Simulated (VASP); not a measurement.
A convergence study with VASP on Mg2Si (antifluorite): a few settings are varied, all else stays as given below, so the limit is that of these other settings. The cell's lengths are 1 % over those of the tabulated start and one atom is moved, so it is off equilibrium.

```xyz
3
Lattice="0.0000 3.2067 3.2067 3.2067 0.0000 3.2067 3.2067 3.2067 0.0000" Properties=species:S:1:pos:R:3 pbc="T T T"
Mg     1.6034     1.6034     1.6034
Mg     4.8101     4.8101     4.8101
Si     0.0606     0.0000     0.0000
```

The numbers are results of PBE GGA, VASP's PBE PAW potentials (set 64) (plane waves; VASP), not measurements. The last row used: ADDGRID = .TRUE., 500 eV cut-off, 7×7×7 Γ-centred mesh, Gaussian smearing of 0.050 eV, potentials Mg Si.

Gaps are read on the run's mesh, which can miss a band edge.

| setting | E (eV/atom) | pressure (GPa) | gap on the mesh (eV) | plane waves |
|---|---|---|---|---|
| ADDGRID = unset, ENCUT = 200, PREC = Low | -2.9603 | -1.29 | 0.370 | 436 |
| ADDGRID = unset, ENCUT = 200, PREC = Normal | -2.9603 | -1.28 | 0.369 | 436 |
| ADDGRID = .TRUE., ENCUT = 200, PREC = Normal | -2.9603 | -1.28 | 0.369 | 436 |
| ADDGRID = .TRUE., ENCUT = 200, PREC = Accurate | -2.9604 | -1.28 | 0.369 | 436 |
| ADDGRID = unset, ENCUT = 300, PREC = Low | -2.9639 | -1.30 | 0.365 | 791 |
| ADDGRID = unset, ENCUT = 300, PREC = Normal | -2.9639 | -1.28 | 0.365 | 791 |
| ADDGRID = .TRUE., ENCUT = 300, PREC = Normal | -2.9639 | -1.28 | 0.365 | 791 |
| ADDGRID = .TRUE., ENCUT = 300, PREC = Accurate | … | -1.28 | 0.365 | 791 |
| ADDGRID = unset, ENCUT = 400, PREC = Low | -2.9645 | -1.27 | 0.365 | 1243 |
| ADDGRID = unset, ENCUT = 400, PREC = Normal | -2.9646 | -1.25 | 0.365 | 1243 |
| ADDGRID = .TRUE., ENCUT = 400, PREC = Normal | -2.9646 | -1.25 | 0.365 | 1243 |
| ADDGRID = .TRUE., ENCUT = 400, PREC = Accurate | -2.9646 | -1.25 | 0.365 | 1243 |
| ADDGRID = unset, ENCUT = 500, PREC = Low | … | -1.27 | 0.365 | 1691 |
| ADDGRID = unset, ENCUT = 500, PREC = Normal | -2.9646 | -1.26 | 0.365 | 1691 |
| ADDGRID = .TRUE., ENCUT = 500, PREC = Normal | -2.9646 | -1.26 | 0.365 | 1691 |
| ADDGRID = .TRUE., ENCUT = 500, PREC = Accurate | -2.9646 | -1.26 | 0.365 | 1691 |

Q: Complete the blanks.

A: 
- ADDGRID = unset, ENCUT = 500, PREC = Low, E (eV/atom): -2.9644
- ADDGRID = .TRUE., ENCUT = 300, PREC = Accurate, E (eV/atom): -2.9640

Left out are rungs that failed or repeat a setting and relaxations that didn't move; long series are thinned to 24 rows.

The compound is Mg2Si in the antifluorite structure. The cell was not relaxed at this level, it is distorted from the ideal structure.
